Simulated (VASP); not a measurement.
# Ti3Ga (Pm-3m) in VASP: further runs

Runs on Ti3Ga. Level: RPBE. Tasks: relaxation of cell and atoms, single point.

Program: VASP 6.6.1. These are calculated values, not measurements. Logs are shortened: lines on timing, memory, paths and dates and some standing lists are left out, and cuts for length are marked.

## Step 1: The cell of the first run

It takes space group Pm-3m (No. 221, cubic). Conventional cell: a = 4.030 Å, b = 4.030 Å, c = 4.030 Å, α = 90.00°, β = 90.00°, γ = 90.00°. Ga (site symmetry m-3m) has 12 Ti at 2.85 Å within 3.8 Å. Within 3.8 Å of Ti (site symmetry 4/mmm) lie 4 Ga at 2.85 Å and 8 Ti at 2.85 Å.

## Step 2: Relaxation of cell and atoms, RPBE, target pressure 45 GPa, at which the enthalpy is minimised

Contents of INCAR:

```
SYSTEM = Ti3Ga
  PREC = Accurate
  ENCUT = 500
  EDIFF = 1E-7
  ISMEAR = -1
  SIGMA = 0.05
  LREAL = .FALSE.
  LASPH = .TRUE.
  NELM = 120
  ALGO = Normal
  ISIF = 3
  LWAVE = .FALSE.
  LCHARG = .FALSE.
  GGA = RP
  IBRION = 2
  NSW = 60
  EDIFFG = -0.02
  PSTRESS = 450.0
  GGA_COMPAT = .FALSE.
  NELMIN = 4
```

Contents of KPOINTS:

```
regular mesh
0
G
  6 6 6
  0 0 0
```

Contents of POSCAR:

```
Ti3Ga
1.0
    4.0300000000      0.0000000000      0.0000000000
    0.0000000000      4.0300000000      0.0000000000
    0.0000000000      0.0000000000      4.0300000000
Ga Ti
1 3
Direct
    0.0000000000      0.0000000000      0.0000000000
    0.0000000000      0.5000000000      0.5000000000
    0.5000000000      0.0000000000      0.5000000000
    0.5000000000      0.5000000000      0.0000000000
```

Potentials or basis: VASP PAW PBE potentials, release 64 (Ga_d, Ti_sv).

Run with:

```bash
$ cat potpaw_PBE.64/Ga_d/POTCAR potpaw_PBE.64/Ti_sv/POTCAR > POTCAR
$ mpirun -np 1 vasp_std > vasp.out
```

OUTCAR:

```text
SYSTEM = Ti3Ga
   PREC = Accurate
   ENCUT = 500
   EDIFF = 1E-7
   ISMEAR = -1
   LREAL = .FALSE.
   LASPH = .TRUE.
   NELM = 120
   ISIF = 3
   GGA = RP
   IBRION = 2
   NSW = 60
   EDIFFG = -0.02
   PSTRESS = 450.0
   NELMIN = 4

 ion  position               nearest neighbor table
   1  0.000  0.000  0.000-   2 2.85   3 2.85   4 2.85   2 2.85   3 2.85   2 2.85   4 2.85   2 2.85
                             3 2.85   4 2.85   3 2.85   4 2.85
   2  0.000  0.500  0.500-   1 2.85   3 2.85   4 2.85   1 2.85   4 2.85   1 2.85   3 2.85   1 2.85
                             3 2.85   4 2.85   4 2.85   3 2.85
   3  0.500  0.000  0.500-   1 2.85   2 2.85   4 2.85   1 2.85   4 2.85   2 2.85   4 2.85   4 2.85
                             1 2.85   2 2.85   1 2.85   2 2.85
   4  0.500  0.500  0.000-   1 2.85   2 2.85   3 2.85   2 2.85   3 2.85   1 2.85   3 2.85   3 2.85
                             1 2.85   2 2.85   2 2.85   1 2.85

  LATTYP: Found a simple cubic cell.
 ALAT       =     4.0300000000

  Lattice vectors:

 A1 = (   4.0300000000,   0.0000000000,   0.0000000000)
 A2 = (   0.0000000000,   4.0300000000,   0.0000000000)
 A3 = (   0.0000000000,   0.0000000000,   4.0300000000)

Analysis of symmetry for initial positions (statically):
=====================================================================
 Subroutine PRICEL returns:
 Original cell was already a primitive cell.

 Routine SETGRP: Setting up the symmetry group for a
 simple cubic supercell.

 Subroutine GETGRP returns: Found 48 space group operations
 (whereof 48 operations were pure point group operations)
 out of a pool of 48 trial point group operations.

The static configuration has the point symmetry O_h .

Analysis of symmetry for dynamics (positions and initial velocities):
=====================================================================
 Subroutine PRICEL returns:
 Original cell was already a primitive cell.

 Routine SETGRP: Setting up the symmetry group for a
 simple cubic supercell.

 Subroutine GETGRP returns: Found 48 space group operations
 (whereof 48 operations were pure point group operations)
 out of a pool of 48 trial point group operations.

The dynamic configuration has the point symmetry O_h .

 Subroutine INISYM returns: Found 48 space group operations
 (whereof 48 operations are pure point group operations),
 and found     1 'primitive' translations

----------------------------------------------------------------------------------------

                                     Primitive cell

  volume of cell :      65.4508

  direct lattice vectors                    reciprocal lattice vectors
     4.030000000  0.000000000  0.000000000     0.248138958  0.000000000  0.000000000
     0.000000000  4.030000000  0.000000000     0.000000000  0.248138958  0.000000000
     0.000000000  0.000000000  4.030000000     0.000000000  0.000000000  0.248138958

  length of vectors
     4.030000000  4.030000000  4.030000000     0.248138958  0.248138958  0.248138958

  position of ions in fractional coordinates (direct lattice)
     0.000000000  0.000000000  0.000000000
     0.000000000  0.500000000  0.500000000
     0.500000000  0.000000000  0.500000000
     0.500000000  0.500000000  0.000000000

  ion indices of the primitive-cell ions
   primitive index   ion index
                 1           1
                 2           2
                 3           3
                 4           4

----------------------------------------------------------------------------------------

 KPOINTS: regular mesh

Automatic generation of k-mesh.
 Grid dimensions read from file:
 generate k-points for:    6    6    6

 Generating k-lattice:

  Cartesian coordinates                     Fractional coordinates (reciprocal lattice)
     0.041356493  0.000000000  0.000000000     0.166666667  0.000000000  0.000000000
     0.000000000  0.041356493  0.000000000     0.000000000  0.166666667  0.000000000
     0.000000000  0.000000000  0.041356493     0.000000000  0.000000000  0.166666667

  Length of vectors
[... 54 lines left out ...]
  volume of cell :       52.45
      direct lattice vectors                 reciprocal lattice vectors
     3.743198469  0.000000000 -0.000000000     0.267151210  0.000000000  0.000000000
     0.000000000  3.743198469 -0.000000000     0.000000000  0.267151210  0.000000000
    -0.000000000  0.000000000  3.743198469     0.000000000  0.000000000  0.267151210

 POSITION                                       TOTAL-FORCE (eV/Angst)
 -----------------------------------------------------------------------------------
      0.00000      0.00000      0.00000        -0.000000      0.000000      0.000000
     -0.00000      1.87160      1.87160         0.000000      0.000000      0.000000
      1.87160      0.00000      1.87160         0.000000      0.000000      0.000000
      1.87160      1.87160     -0.00000        -0.000000      0.000000      0.000000
 -----------------------------------------------------------------------------------
    total drift:                                0.000000      0.000000     -0.000000

  FREE ENERGIE OF THE ION-ELECTRON SYSTEM (eV)
  ---------------------------------------------------
  free  energy   TOTEN  =       -24.4678735638 eV

  energy  without entropy=      -24.4387722888  energy(sigma->0) =      -24.45332293

  enthalpy is  TOTEN    =        -9.7369323977 eV   P V=       14.7309411661

--------------------------------------- Ionic step        5  -------------------------------------------

 number of electron      48.9999970 magnetization

 Free energy of the ion-electron system (eV)
  ---------------------------------------------------
  ext. energy  EPLUGINS =         0.00000000
  ---------------------------------------------------
  free energy    TOTEN  =       -24.30456653 eV

  energy without entropy =      -24.27574966  energy(sigma->0) =      -24.29015810

 E-fermi :  11.1662     XC(G=0): -12.8616

 val. band max:       11.1469525533   @ k =   0.3333   0.1667   0.1667
 cond. band min:      11.1683728552   @ k =   0.5000   0.5000   0.1667
 fundamental gap:      0.0214203019
 Fermi energy:        11.1661887691

 k-point     1 :       0.0000    0.0000    0.0000
  band No.  band energies     occupation
      1     -45.2982      2.00000
      2     -44.9235      2.00000
      3     -44.9235      2.00000
      4     -21.8987      2.00000
      5     -21.8987      2.00000
      6     -21.8987      2.00000
[... 21 lines left out ...]
     28      13.5101      0.00000
     29      13.5101      0.00000

 k-point     2 :       0.1667    0.0000    0.0000
  band No.  band energies     occupation
      1     -45.2762      2.00000
      2     -44.9458      2.00000
      3     -44.9231      2.00000
      4     -21.8577      2.00000
      5     -21.8577      2.00000
      6     -21.8410      2.00000
[... 602 lines left out ...]
  FORCE on cell =-STRESS in cart. coord.  units (eV):
  Direction    XX          YY          ZZ          XY          YZ          ZX
  --------------------------------------------------------------------------------------
  -------------------------------------------------------------------------------------
  Total       14.5758395     14.5758395     14.5758395     -0.0000000     -0.0000000     -0.0000000
  in kB      450.4205192    450.4205192    450.4205192     -0.0000000     -0.0000000     -0.0000000
  external PRESSURE =       0.4205192 kB  Pullay stress =     450.0000000 kB

 VOLUME and BASIS-vectors are now :
 -----------------------------------------------------------------------------
  energy-cutoff  :      500.00
  volume of cell :       51.85
      direct lattice vectors                 reciprocal lattice vectors
     3.728853583  0.000000000 -0.000000000     0.268178940  0.000000000  0.000000000
     0.000000000  3.728853583 -0.000000000     0.000000000  0.268178940  0.000000000
    -0.000000000  0.000000000  3.728853583     0.000000000  0.000000000  0.268178940

 POSITION                                       TOTAL-FORCE (eV/Angst)
 -----------------------------------------------------------------------------------
      0.00000      0.00000      0.00000        -0.000000      0.000000      0.000000
     -0.00000      1.86443      1.86443         0.000000      0.000000      0.000000
      1.86443      0.00000      1.86443         0.000000      0.000000      0.000000
      1.86443      1.86443     -0.00000        -0.000000      0.000000      0.000000
 -----------------------------------------------------------------------------------
    total drift:                                0.000000      0.000000     -0.000000

  FREE ENERGIE OF THE ION-ELECTRON SYSTEM (eV)
  ---------------------------------------------------
  free  energy   TOTEN  =       -24.3045665303 eV

  energy  without entropy=      -24.2757496603  energy(sigma->0) =      -24.29015810

  enthalpy is  TOTEN    =        -9.7423352791 eV   P V=       14.5622312512

 reached required accuracy - stopping structural energy minimisation
```

It took 4 min on 1 thread of Intel Xeon (Emerald Rapids), shared host; peak memory 0.2 GiB.

What came out:

```yaml
Free_energy: -24.3046 eV
Relaxed_volume: 12.96 Å³/atom
Relaxed_cell: a = 3.729 Å, b = 3.729 Å, c = 3.729 Å, α = 90.00°, β = 90.00°, γ = 90.00°
Space_group_after_relaxing_to_0.1_Å: Pm-3m (No. 221)
Energy_change_on_relaxing_the_run_minimises_the_enthalpy: +430.8 meV/atom
Ionic_steps: 5
Pressure_after_relaxing: 45.0 GPa
Band_gap_on_the_k_mesh: zero (an odd number of electrons rules out a gap without spin polarisation)
```

The path:
| step | energy change (eV) | largest force (eV/Å) | pressure (GPa) | volume (Å³) |
| --- | --- | --- | --- | --- |
| 1 | 0.0000 | 0.0000 | 2.64 | 65.45 |
| 2 | 18.4129 | 0.0000 | 305.04 | 32.43 |
| 3 | 1.2302 | 0.0000 | 35.96 | 53.80 |
| 4 | 1.5597 | 0.0000 | 42.09 | 52.45 |
| 5 | 1.7230 | 0.0000 | 45.04 | 51.85 |

Final structure:
```cif
data_structure
_symmetry_space_group_name_H-M 'P 1'
_symmetry_Int_Tables_number 1
_cell_length_a 3.7289
_cell_length_b 3.7289
_cell_length_c 3.7289
_cell_angle_alpha 90.000
_cell_angle_beta 90.000
_cell_angle_gamma 90.000
_cell_volume 51.85
loop_
_atom_site_label
_atom_site_type_symbol
_atom_site_fract_x
_atom_site_fract_y
_atom_site_fract_z
_atom_site_occupancy
Ga1 Ga 0.00000 0.00000 0.00000 1
Ti1 Ti 0.00000 0.50000 0.50000 1
Ti2 Ti 0.50000 0.00000 0.50000 1
Ti3 Ti 0.50000 0.50000 0.00000 1
```

Levels at points of the mesh, in eV from the Fermi level:
| k point | band 22 | band 23 | band 24 | band 25 | band 26 | band 27 |
| --- | --- | --- | --- | --- | --- | --- |
| (0.00, 0.00, 0.00) | -1.66 | -1.66 | -1.66 | 1.31 | 1.31 | 1.31 |
| (0.50, 0.00, 0.00) | -1.90 | -1.12 | -0.37 | 0.74 | 0.74 | 1.13 |
| (0.50, 0.50, 0.00) | -1.18 | -0.47 | -0.46 | -0.46 | 0.90 | 0.90 |
| (0.50, 0.50, 0.50) | -1.37 | -1.37 | -1.37 | 0.75 | 0.75 | 0.75 |

Caveat: the cell is relaxed towards a set pressure, so the run minimises the enthalpy, not the energy; the volume moved by over 15 % at a fixed basis, so the end points are rough; the PAW data sets were made with another functional, which shifts forces and pressure a little.

## Step 3: Single point, RPBE

This run uses another cell than the first one, of 19.49 Å³/atom.

Contents of INCAR:

```
ALGO = Normal ; EDIFF = 1E-6
ENCUT = 500 ; GGA = RP
GGA_COMPAT = False ; ISIF = 2
ISMEAR = -1 ; LASPH = True
LCHARG = True ; LELF = True
LREAL = False ; LVHAR = True
LWAVE = False ; NBANDS = 32
NELM = 120 ; PREC = Accurate
SIGMA = 0.05
```

Contents of KPOINTS:

```
k-points
0
Gamma
  6 6 6
```

Contents of POSCAR:

```
Ti3Ga
1.0
    4.2719135614      0.0000000000      0.0000000000
    0.0000000000      4.2719135614      0.0000000000
    0.0000000000      0.0000000000      4.2719135614
Ga Ti
1 3
Direct
    0.0000000000      0.0000000000      0.0000000000
    0.5000000000      0.0000000000      0.0000000000
    0.0000000000      0.0000000000      0.5000000000
    0.0000000000      0.5000000000      0.0000000000
```

Potentials or basis: VASP PAW PBE potentials, release 64 (Ga_d, Ti_sv).

Run with:

```bash
$ cat potpaw_PBE.64/Ga_d/POTCAR potpaw_PBE.64/Ti_sv/POTCAR > POTCAR
$ mpirun -np 1 vasp_std > vasp.out
```

Wall time 54 s (1 thread of Intel Xeon 8481C, shared host); peak memory 0.2 GiB.

It converged, with:

| Quantity | Value |
| --- | --- |
| Free energy | -15.4949 eV |
| Pressure | 45.5 GPa |
| Band gap on the k mesh | zero (an odd number of electrons rules out a gap without spin polarisation) |

Levels at points of the mesh, in eV from the Fermi level:
| k point | band 22 | band 23 | band 24 | band 25 | band 26 | band 27 |
| --- | --- | --- | --- | --- | --- | --- |
| (0.00, 0.00, 0.00) | -1.06 | -0.80 | -0.80 | 0.69 | 0.69 | 0.69 |
| (0.50, 0.00, 0.00) | -1.20 | -0.82 | -0.79 | -0.24 | -0.24 | 0.28 |
| (0.50, 0.50, 0.00) | -0.84 | -0.20 | -0.20 | 0.24 | 0.36 | 0.36 |
| (0.50, 0.50, 0.50) | -1.38 | 0.48 | 0.48 | 0.48 | 0.88 | 0.88 |

Caveat: the cell stands under pressure; the PAW data sets were made with another functional, which shifts forces and pressure a little.

## Step 4: Relaxation of cell and atoms, RPBE

Contents of INCAR:

```
  PREC = Accurate
  ENCUT = 500
  EDIFF = 1E-7
  ISMEAR = -1
  SIGMA = 0.05
  LREAL = F
  LASPH = T
  NELM = 120
  ALGO = Normal
  ISIF = 3
  LWAVE = F
  LCHARG = F
  GGA = RP
  IBRION = 2
  NSW = 60
  EDIFFG = -0.02
  GGA_COMPAT = F
  NELMIN = 4
```

Contents of KPOINTS:

```
regular mesh
0
Gamma
  6 6 6
```

Contents of POSCAR:

```
Ti3Ga
1.0
    4.0300000000      0.0000000000      0.0000000000
    0.0000000000      4.0300000000      0.0000000000
    0.0000000000      0.0000000000      4.0300000000
Ga Ti
1 3
Direct
    0.0000000000      0.0000000000      0.0000000000
    0.0000000000      0.5000000000      0.5000000000
    0.5000000000      0.0000000000      0.5000000000
    0.5000000000      0.5000000000      0.0000000000
```

Run with:

```bash
$ cat potpaw_PBE.64/Ga_d/POTCAR potpaw_PBE.64/Ti_sv/POTCAR > POTCAR
$ mpirun -np 1 vasp_std > vasp.out
```

It took 1.7 min on 1 thread of Intel Xeon (Emerald Rapids), shared host; peak memory 0.19 GiB.

The run converged. Its results:

| Quantity | Value |
| --- | --- |
| Free energy | -26.0401 eV |
| Relaxed volume | 16.75 Å³/atom |
| Relaxed cell | a = 4.062 Å, b = 4.062 Å, c = 4.062 Å, α = 90.00°, β = 90.00°, γ = 90.00° |
| Space group after relaxing (to 0.1 Å) | Pm-3m (No. 221) |
| Energy gained by relaxing | 3.1 meV/atom |
| Ionic steps | 3 |
| Pressure after relaxing | 0.0 GPa |
| Band gap on the k mesh | zero (an odd number of electrons rules out a gap without spin polarisation) |

Step by step:
| step | energy change (eV) | largest force (eV/Å) | pressure (GPa) | volume (Å³) |
| --- | --- | --- | --- | --- |
| 1 | 0.0000 | 0.0000 | 2.64 | 65.45 |
| 2 | -0.0072 | 0.0000 | -1.62 | 68.04 |
| 3 | -0.0125 | 0.0000 | 0.02 | 67.00 |

Final structure:
```
Ga Ti
1.0
     4.06153    0.00000    0.00000
     0.00000    4.06153    0.00000
     0.00000    0.00000    4.06153
Ga Ti
1 3
Cartesian
  0.0000 0.0000 0.0000
  0.0000 2.0308 2.0308
  2.0308 0.0000 2.0308
  2.0308 2.0308 0.0000
```

Levels at points of the mesh, in eV from the Fermi level:
```
           k point  band 22  band 23  band 24  band 25  band 26  band 27
(0.00, 0.00, 0.00)    -1.11    -1.11    -1.11     0.71     0.71     0.71
(0.50, 0.00, 0.00)    -1.45    -0.67    -0.24     0.49     0.49     0.91
(0.50, 0.50, 0.00)    -1.50    -0.38    -0.21    -0.21     0.67     0.67
(0.50, 0.50, 0.50)    -1.47    -1.47    -1.47     0.66     0.66     0.66
```

Caveat: the PAW data sets were made with another functional, which shifts forces and pressure a little.

## Step 5: Single point, RPBE

This run uses another cell than the first one, of 16.77 Å³/atom.

Contents of INCAR:

```
PREC = Accurate
ENCUT = 500
EDIFF = 1E-6
ISMEAR = -1
SIGMA = 0.05
LREAL = F
LASPH = T
NELM = 120
ALGO = Normal
ISIF = 2
LWAVE = F
LCHARG = T
GGA = RP
LELF = T
LVHAR = T
NBANDS = 32
GGA_COMPAT = F
```

Contents of KPOINTS:

```
Automatic mesh
0
Gamma
  6 6 6
```

Contents of POSCAR:

```
Ti3Ga
1.0
    4.0630081486      0.0000000000      0.0000000000
    0.0000000000      4.0630081486      0.0000000000
    0.0000000000      0.0000000000      4.0630081486
Ga Ti
1 3
Direct
    0.0000000000      0.0000000000      0.0000000000
    0.0000000000      0.5000000000      0.5000000000
    0.5000000000      0.0000000000      0.5000000000
    0.5000000000      0.5000000000      0.0000000000
```

Run with:

```bash
$ cat potpaw_PBE.64/Ga_d/POTCAR potpaw_PBE.64/Ti_sv/POTCAR > POTCAR
$ mpirun -np 1 vasp_std > vasp.out
```

Run time: 36 s. Hardware: 1 thread of Intel Xeon 8481C, shared host; peak memory 0.19 GiB.

It converged, with:

```yaml
Free_energy: -26.0412 eV
Pressure: -0.1 GPa
Band_gap_on_the_k_mesh: zero (an odd number of electrons rules out a gap without spin polarisation)
```

Levels at points of the mesh, in eV from the Fermi level:
```tsv
k point	band 20	band 21	band 22	band 23	band 24	band 25	band 26	band 27	band 28	band 29
(0.00, 0.00, 0.00)	-1.55	-1.55	-1.10	-1.10	-1.10	0.71	0.71	0.71	1.78	1.78
(0.50, 0.00, 0.00)	-1.90	-1.44	-1.44	-0.67	-0.24	0.49	0.49	0.91	1.11	1.68
(0.50, 0.50, 0.00)	-3.43	-1.69	-1.50	-0.38	-0.21	-0.21	0.67	0.67	1.59	1.66
(0.50, 0.50, 0.50)	-1.89	-1.89	-1.47	-1.47	-1.47	0.66	0.66	0.66	0.81	1.80
```

Caveat: the PAW data sets were made with another functional, which shifts forces and pressure a little.

## Step 6: The runs side by side

| task | cell | gap on the mesh (eV) | pressure (GPa) |
| --- | --- | --- | --- |
| relaxation of cell and atoms | relaxed to 45 GPa from a = 4.030 Å, 4 atoms, atomic positions A | none | 45.0 |
| single point | a = 4.272 Å, 4 atoms, atomic positions B | none | 45.5 |
| relaxation of cell and atoms | relaxed from a = 4.030 Å, 4 atoms, atomic positions A | none | 0.0 |
| single point | a = 4.063 Å, 4 atoms, atomic positions A | none | -0.1 |

Alike in all rows: level RPBE; potentials or basis VASP PAW PBE potentials, release 64 (Ga_d, Ti_sv); no spin polarisation; k mesh 6 × 6 × 6; cutoff (eV) 500; smearing fermi-dirac 0.05 eV.

Caveats: the PAW data sets were made with another functional, which shifts forces and pressure a little; the cell is relaxed towards a set pressure, so the run minimises the enthalpy, not the energy (at least some runs); the volume moved by over 15 % at a fixed basis, so the end points are rough (at least some runs); the cell stands under pressure (at least some runs).

Total energies depend on the potentials used, so only differences within one code and one set of settings carry meaning.

The gap in the log of VASP goes by the Fermi energy; the results here count the filled bands.